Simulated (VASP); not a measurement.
All values below come from LDA (Ceperley-Alder, Perdew-Zunger), VASP's LDA PAW potentials (set 64) (plane waves; VASP).

Input for VASP

**KPOINTS**
```
kpoints
0
gamma
7 7 4
0 0 0
```

**INCAR**
```
# general
SYSTEM =CdS
PREC   =Accurate
ENCUT  =500
LREAL  =F
LASPH  =T

# electronic loop
EDIFF  =1E-6
NELM   =100
ALGO   =Normal
LMAXMIX=4

# smearing
ISMEAR =0
SIGMA  =0.05

# ions
IBRION =2
NSW    =40
ISIF   =3
EDIFFG =-0.02
PSTRESS=100

# output
LWAVE  =F
LCHARG =F
```

### POSCAR
```
CdS
1
    1.9682003597    -3.4090228582    -0.0000000000
    1.9682003597     3.4090228582     0.0000000000
    0.0000000000     0.0000000000     6.3996370959
Cd S
2 2
Direct
  0.6666670000   0.3333330000   0.5001191170
  0.3333330000   0.6666670000   0.0001191170
  0.6666670000   0.3333330000   0.8768808830
  0.3333330000   0.6666670000   0.3768808830
```

POTCAR, in this order: Cd S (LDA.64 set). Program: vasp_std.

The run wrote:

### OSZICAR
```
       N       E                     dE             d eps       ncg     rms          rms(c)
DAV:   1     0.254363302883E+03    0.25436E+03   -0.17866E+04  1056   0.149E+03
DAV:   2    -0.214824351568E+01   -0.25651E+03   -0.25000E+03  1164   0.371E+02
DAV:   3    -0.154431228826E+02   -0.13295E+02   -0.13261E+02  1290   0.864E+01
DAV:   4    -0.155847733651E+02   -0.14165E+00   -0.14155E+00  1236   0.871E+00
DAV:   5    -0.155871327317E+02   -0.23594E-02   -0.23591E-02  1296   0.109E+00    0.165E+01
DAV:   6    -0.145835622812E+02    0.10036E+01   -0.23838E+00  1400   0.191E+01    0.120E+01
DAV:   7    -0.145583516491E+02    0.25211E-01   -0.11885E+00  1254   0.671E+00    0.330E+00
DAV:   8    -0.145297611568E+02    0.28590E-01   -0.23845E-01  1330   0.538E+00    0.759E-01
DAV:   9    -0.145290391440E+02    0.72201E-03   -0.25845E-02  1248   0.234E+00    0.174E-01
DAV:  10    -0.145287709134E+02    0.26823E-03   -0.12362E-03  1260   0.500E-01    0.607E-02
DAV:  11    -0.145287895576E+02   -0.18644E-04   -0.19381E-04  1194   0.106E-01    0.323E-02
DAV:  12    -0.145287907438E+02   -0.11862E-05   -0.11757E-05  1230   0.340E-02    0.142E-02
DAV:  13    -0.145287905048E+02    0.23895E-06   -0.33564E-06   990   0.253E-02
   1 F= -.91686771E+01 E0= -.91686771E+01  d E =-.916868E+01
```

**OUTCAR**
```
------------------------ aborting loop because EDIFF is reached ----------------------------------------
  FORCE on cell =-STRESS in cart. coord.  units (eV):
  Direction    XX          YY          ZZ          XY          YZ          ZX
  --------------------------------------------------------------------------------------
  Total        5.2982376      5.2982371      5.3491873      0.0000000      0.0000000      0.0000000
  in kB       98.8456243     98.8456148     99.7961594      0.0000000      0.0000000      0.0000000
  external PRESSURE =      -0.8375338 kB  Pullay stress =     100.0000000 kB
  volume of cell :       85.88
      direct lattice vectors                 reciprocal lattice vectors
     1.968200360 -3.409022858  0.000000000     0.254039177 -0.146669594  0.000000000
     1.968200360  3.409022858  0.000000000     0.254039177  0.146669594  0.000000000
     0.000000000  0.000000000  6.399637096     0.000000000  0.000000000  0.156258860
  FREE ENERGIE OF THE ION-ELECTRON SYSTEM (eV)
  ---------------------------------------------------
  free  energy   TOTEN  =       -14.5287905048 eV

  energy  without entropy=      -14.5287905048  energy(sigma->0) =      -14.52879050
  enthalpy is  TOTEN    =        -9.1686770716 eV   P V=        5.3601134332

 reached required accuracy - stopping structural energy minimisation
```
(Selected blocks of OUTCAR.)

The compound is CdS in the wurtzite structure. It was relaxed first under an external pressure of 10 GPa.
